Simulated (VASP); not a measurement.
All values below come from MS2 meta-GGA, VASP's PBE PAW potentials (set 64) (plane waves; VASP).

Input for VASP

INCAR:
```
SYSTEM=HfS2
PREC=Accurate; ENCUT=520; LREAL=.FALSE.
LASPH=.TRUE.
EDIFF=1E-6; NELM=100; ALGO=Normal
LMAXMIX=6; LMIXTAU=.TRUE.
ISMEAR=0; SIGMA=0.05
METAGGA=MS2
IBRION=2; NSW=60; ISIF=3
EDIFFG=-0.02
LWAVE=.FALSE.; LCHARG=.FALSE.
```

KPOINTS:
```
Automatic mesh
0
Gamma
7 7 4
0 0 0
```

File POSCAR:
```
HfS2
1
    1.7984440475    -3.1149962551    -0.0000000000
    1.7984440475     3.1149962551     0.0000000000
    0.0000000000     0.0000000000     5.8052206458
Hf S
1 2
Direct
  0.0000000000   0.0000000000   1.0000000000
  0.3333330000   0.6666670000   0.2484982130
  0.6666670000   0.3333330000   0.7515017870
```

POTCAR, in this order: Hf_pv S (PBE.64 set). Program: vasp_std.

Output

### OSZICAR
```
...
DAV:   1    -0.156227006402E+02    0.23409E+00   -0.15785E+01   840   0.247E+01    0.487E+00
DAV:   2    -0.158683508728E+02   -0.24565E+00   -0.96052E-01   840   0.752E+00    0.331E+00
DAV:   3    -0.158602683919E+02    0.80825E-02   -0.40268E-02  1113   0.157E+00    0.208E+00
DAV:   4    -0.158494992365E+02    0.10769E-01   -0.28555E-02  1029   0.120E+00    0.662E-01
DAV:   5    -0.158495157566E+02   -0.16520E-04   -0.69792E-03  1071   0.783E-01    0.329E-01
DAV:   6    -0.158462616968E+02    0.32541E-02   -0.76791E-03   847   0.915E-01    0.207E-01
DAV:   7    -0.158489958615E+02   -0.27342E-02   -0.61084E-03   840   0.849E-01    0.145E-01
DAV:   8    -0.158499169793E+02   -0.92112E-03   -0.20505E-04  1085   0.131E-01    0.713E-02
DAV:   9    -0.158500830708E+02   -0.16609E-03   -0.55408E-05   910   0.667E-02    0.377E-02
DAV:  10    -0.158501743104E+02   -0.91240E-04   -0.77826E-05   889   0.930E-02    0.137E-02
DAV:  11    -0.158501738305E+02    0.47992E-06   -0.53182E-06   987   0.210E-02
   6 F= -.15850174E+02 E0= -.15850174E+02  d E =-.570057E-02
       N       E                     dE             d eps       ncg     rms          rms(c)
DAV:   1    -0.159244919902E+02   -0.74318E-01   -0.78882E+00   840   0.168E+01    0.225E+00
DAV:   2    -0.158654785908E+02    0.59013E-01   -0.44547E-01   840   0.538E+00    0.183E+00
DAV:   3    -0.158613012772E+02    0.41773E-02   -0.18101E-02  1071   0.106E+00    0.885E-01
DAV:   4    -0.158575520500E+02    0.37492E-02   -0.10866E-02  1022   0.728E-01    0.386E-01
DAV:   5    -0.158573922834E+02    0.15977E-03   -0.28477E-03  1043   0.532E-01    0.255E-01
DAV:   6    -0.158575187328E+02   -0.12645E-03   -0.96262E-04   868   0.344E-01    0.177E-01
DAV:   7    -0.158570618244E+02    0.45691E-03   -0.10781E-03   861   0.370E-01    0.106E-01
DAV:   8    -0.158576555074E+02   -0.59368E-03   -0.41890E-04   854   0.229E-01    0.176E-02
DAV:   9    -0.158576545036E+02    0.10038E-05   -0.17952E-05  1176   0.349E-02    0.259E-02
DAV:  10    -0.158576576375E+02   -0.31339E-05   -0.60758E-06   903   0.261E-02    0.150E-02
DAV:  11    -0.158576579901E+02   -0.35255E-06   -0.39520E-06   924   0.207E-02
   7 F= -.15857658E+02 E0= -.15857658E+02  d E =-.131847E-01
       N       E                     dE             d eps       ncg     rms          rms(c)
DAV:   1    -0.158653232109E+02   -0.76656E-02   -0.79841E-01   840   0.603E+00    0.918E-01
DAV:   2    -0.158618520105E+02    0.34712E-02   -0.44012E-02   840   0.173E+00    0.584E-01
DAV:   3    -0.158614704488E+02    0.38156E-03   -0.39871E-03  1124   0.466E-01    0.314E-01
DAV:   4    -0.158609372442E+02    0.53320E-03   -0.15001E-03  1043   0.265E-01    0.127E-01
DAV:   5    -0.158609928006E+02   -0.55556E-04   -0.63940E-04   973   0.250E-01    0.114E-01
DAV:   6    -0.158606874390E+02    0.30536E-03   -0.95451E-04   847   0.318E-01    0.604E-02
DAV:   7    -0.158610486290E+02   -0.36119E-03   -0.42269E-04   840   0.221E-01    0.211E-02
DAV:   8    -0.158610529034E+02   -0.42744E-05   -0.16835E-05  1120   0.326E-02    0.151E-02
DAV:   9    -0.158610544688E+02   -0.15654E-05   -0.96940E-07   630   0.111E-02    0.590E-03
DAV:  10    -0.158610561801E+02   -0.17113E-05   -0.33483E-06   889   0.176E-02    0.284E-03
DAV:  11    -0.158610561646E+02    0.15575E-07   -0.27114E-07   448   0.558E-03
   8 F= -.15861056E+02 E0= -.15861056E+02  d E =-.339817E-02
       N       E                     dE             d eps       ncg     rms          rms(c)
DAV:   1    -0.158807267891E+02   -0.19671E-01   -0.38333E+00   840   0.132E+01    0.207E+00
DAV:   2    -0.158679316659E+02    0.12795E-01   -0.21839E-01   840   0.373E+00    0.132E+00
DAV:   3    -0.158664916362E+02    0.14400E-02   -0.18145E-02  1093   0.101E+00    0.745E-01
DAV:   4    -0.158636980449E+02    0.27936E-02   -0.72713E-03  1050   0.577E-01    0.249E-01
DAV:   5    -0.158639440990E+02   -0.24605E-03   -0.36639E-03   994   0.584E-01    0.237E-01
DAV:   6    -0.158634076468E+02    0.53645E-03   -0.30010E-03   854   0.560E-01    0.133E-01
DAV:   7    -0.158643285639E+02   -0.92092E-03   -0.11870E-03   840   0.366E-01    0.484E-02
DAV:   8    -0.158643500784E+02   -0.21515E-04   -0.49871E-05  1169   0.589E-02    0.347E-02
DAV:   9    -0.158643658371E+02   -0.15759E-04   -0.79115E-06   917   0.281E-02    0.127E-02
DAV:  10    -0.158643712160E+02   -0.53789E-05   -0.11146E-05  1029   0.301E-02    0.566E-03
DAV:  11    -0.158643711326E+02    0.83439E-07   -0.12767E-06   609   0.113E-02
   9 F= -.15864371E+02 E0= -.15864371E+02  d E =-.671314E-02
       N       E                     dE             d eps       ncg     rms          rms(c)
DAV:   1    -0.158680841836E+02   -0.37130E-02   -0.13071E+00   840   0.778E+00    0.195E+00
DAV:   2    -0.158653119615E+02    0.27722E-02   -0.75521E-02   952   0.212E+00    0.867E-01
DAV:   3    -0.158651235539E+02    0.18841E-03   -0.86896E-03  1115   0.737E-01    0.326E-01
DAV:   4    -0.158646341521E+02    0.48940E-03   -0.19538E-03  1008   0.378E-01    0.190E-01
DAV:   5    -0.158651212980E+02   -0.48715E-03   -0.12937E-03   840   0.384E-01    0.102E-01
DAV:   6    -0.158646608751E+02    0.46042E-03   -0.77089E-04   840   0.314E-01    0.910E-02
DAV:   7    -0.158651649889E+02   -0.50411E-03   -0.45143E-04   840   0.246E-01    0.184E-02
DAV:   8    -0.158651560752E+02    0.89136E-05   -0.23204E-05  1043   0.477E-02    0.193E-02
DAV:   9    -0.158651691911E+02   -0.13116E-04   -0.60784E-06   875   0.259E-02    0.107E-02
DAV:  10    -0.158651632646E+02    0.59265E-05   -0.26180E-06   854   0.176E-02    0.514E-03
DAV:  11    -0.158651616940E+02    0.15706E-05   -0.30084E-07   420   0.697E-03    0.298E-03
DAV:  12    -0.158651595205E+02    0.21736E-05   -0.45706E-07   441   0.709E-03    0.168E-03
DAV:  13    -0.158651598767E+02   -0.35619E-06   -0.83724E-08   420   0.322E-03
  10 F= -.15865160E+02 E0= -.15865160E+02  d E =-.788744E-03
       N       E                     dE             d eps       ncg     rms          rms(c)
DAV:   1    -0.158663797445E+02   -0.12202E-02   -0.21124E-01   840   0.312E+00    0.781E-01
DAV:   2    -0.158658542263E+02    0.52552E-03   -0.12053E-02   945   0.859E-01    0.350E-01
DAV:   3    -0.158658137192E+02    0.40507E-04   -0.15405E-03  1122   0.303E-01    0.127E-01
DAV:   4    -0.158657823834E+02    0.31336E-04   -0.33005E-04  1008   0.156E-01    0.766E-02
DAV:   5    -0.158658063809E+02   -0.23998E-04   -0.21897E-04   840   0.157E-01    0.397E-02
DAV:   6    -0.158658276180E+02   -0.21237E-04   -0.82026E-05   854   0.101E-01    0.300E-02
DAV:   7    -0.158658130036E+02    0.14614E-04   -0.48358E-05   847   0.806E-02    0.936E-03
DAV:   8    -0.158658371953E+02   -0.24192E-04   -0.44212E-06   910   0.236E-02    0.674E-03
DAV:   9    -0.158658276385E+02    0.95568E-05   -0.13287E-06   616   0.126E-02    0.458E-03
DAV:  10    -0.158658329397E+02   -0.53011E-05   -0.42879E-07   448   0.658E-03    0.288E-03
DAV:  11    -0.158658354705E+02   -0.25309E-05   -0.17821E-07   420   0.526E-03    0.114E-03
DAV:  12    -0.158658360174E+02   -0.54687E-06   -0.46392E-08   420   0.176E-03
  11 F= -.15865836E+02 E0= -.15865836E+02  d E =-.146488E-02
       N       E                     dE             d eps       ncg     rms          rms(c)
DAV:   1    -0.158661753866E+02   -0.33992E-03   -0.29300E-02   840   0.117E+00    0.158E-01
DAV:   2    -0.158659156359E+02    0.25975E-03   -0.15359E-03   861   0.317E-01    0.106E-01
DAV:   3    -0.158659138411E+02    0.17948E-05   -0.17995E-04  1123   0.953E-02    0.561E-02
DAV:   4    -0.158658965995E+02    0.17242E-04   -0.39003E-05  1099   0.427E-02    0.259E-02
DAV:   5    -0.158658995479E+02   -0.29485E-05   -0.27074E-05   973   0.497E-02    0.216E-02
DAV:   6    -0.158658881666E+02    0.11381E-04   -0.26019E-05   854   0.511E-02    0.108E-02
DAV:   7    -0.158658986228E+02   -0.10456E-04   -0.11993E-05   840   0.373E-02    0.397E-03
DAV:   8    -0.158658985925E+02    0.30282E-07   -0.43312E-07   462   0.534E-03
  12 F= -.15865899E+02 E0= -.15865899E+02  d E =-.625751E-04
```

### OUTCAR
```
------------------------ aborting loop because EDIFF is reached ----------------------------------------
  FORCE on cell =-STRESS in cart. coord.  units (eV):
  Direction    XX          YY          ZZ          XY          YZ          ZX
  --------------------------------------------------------------------------------------
  Total        0.0310527      0.0310527      0.0184552      0.0000000      0.0000000      0.0000000
  in kB        0.7082808      0.7082807      0.4209436      0.0000000      0.0000000      0.0000000
  external PRESSURE =       0.6125017 kB  Pullay stress =       0.0000000 kB
  volume of cell :       70.24
      direct lattice vectors                 reciprocal lattice vectors
     1.809012952 -3.133302131 -0.000000000     0.276393820 -0.159576057  0.000000000
     1.809012952  3.133302131  0.000000000     0.276393820  0.159576057 -0.000000000
    -0.000000000  0.000000000  6.196269961     0.000000000 -0.000000000  0.161387416
 POSITION                                       TOTAL-FORCE (eV/Angst)
 -----------------------------------------------------------------------------------
      0.00000      0.00000      0.00000         0.000000      0.000000      0.000000
      1.80901      1.04444      1.43706         0.000000     -0.000000     -0.006998
      1.80901     -1.04444      4.75921        -0.000000      0.000000      0.006998
 -----------------------------------------------------------------------------------
    total drift:                                0.000000     -0.000000      0.000000
  FREE ENERGIE OF THE ION-ELECTRON SYSTEM (eV)
  ---------------------------------------------------
  free  energy   TOTEN  =       -15.8658985925 eV

  energy  without entropy=      -15.8658985925  energy(sigma->0) =      -15.86589859

 reached required accuracy - stopping structural energy minimisation
```
(Selected blocks of OUTCAR.)

**CONTCAR**
```
HfS2
   1.00000000000000
     1.8090129520522786   -3.1333021312333096   -0.0000000000000001
     1.8090129520522786    3.1333021312333096    0.0000000000000001
    -0.0000000000000000    0.0000000000000001    6.1962699605622067
  Hf              S
     1     2
Direct
     0.0000000000000000    0.0000000000000000    0.0000000000000000
     0.3333330000000032    0.6666669999999968    0.2319232157997496
     0.6666669999999968    0.3333330000000032    0.7680767842002504
```

**OUTCAR**
```
 val. band max:        2.4387756513   @ k =   0.0000   0.0000   0.0000

 cond. band min:       3.8740144754   @ k =   0.4286  -0.0000   0.5000


 Fermi energy:         2.7448613889

 k-point     1 :       0.0000    0.0000    0.0000
  band No.  band energies     occupation
      1     -28.1432      2.00000
      2     -28.0027      2.00000
      3     -28.0027      2.00000
      4     -11.1526      2.00000
      5      -9.5394      2.00000
      6      -2.1039      2.00000
      7      -0.2877      2.00000
      8      -0.2877      2.00000
      9       2.3035      2.00000
     10       2.4388      2.00000
     11       2.4388      2.00000
     12       4.7242      0.00000
     13       4.7242      0.00000
     14       5.4005      0.00000
     15       8.5392      0.00000

 k-point     2 :       0.1429   -0.0000    0.0000
  band No.  band energies     occupation
      1     -28.1344      2.00000
      2     -28.0441      2.00000
      3     -28.0117      2.00000
      4     -10.9139      2.00000
      5      -9.5729      2.00000
      6      -1.8214      2.00000
      7      -0.5766      2.00000
      8      -0.1708      2.00000
      9       1.1941      2.00000
     10       1.9585      2.00000
     11       2.3973      2.00000
     12       4.6818      0.00000
     13       5.3277      0.00000
     14       5.7493      0.00000
     15       8.0521      0.00000

 k-point     3 :       0.2857   -0.0000    0.0000
  band No.  band energies     occupation
      1     -28.1370      2.00000
      2     -28.1131      2.00000
      3     -28.0320      2.00000
      4     -10.3416      2.00000
      5      -9.6298      2.00000
      6      -1.3961      2.00000
      7      -0.7591      2.00000
      8      -0.4135      2.00000
      9       0.0061      2.00000
     10       1.3983      2.00000
     11       1.8700      2.00000
     12       4.2787      0.00000
     13       6.1646      0.00000
     14       6.4466      0.00000
     15       8.6705      0.00000
...
```

Energy and stress use the plane-wave basis of the starting cell. Unless said otherwise, spin-orbit coupling is left out, though it shifts the bands of the heavy elements here.

The compound is HfS2 in the 1T layered structure. This run relaxes it. Symmetry was kept, so distortions that lower it aren't found. The start is the result of an earlier pass.
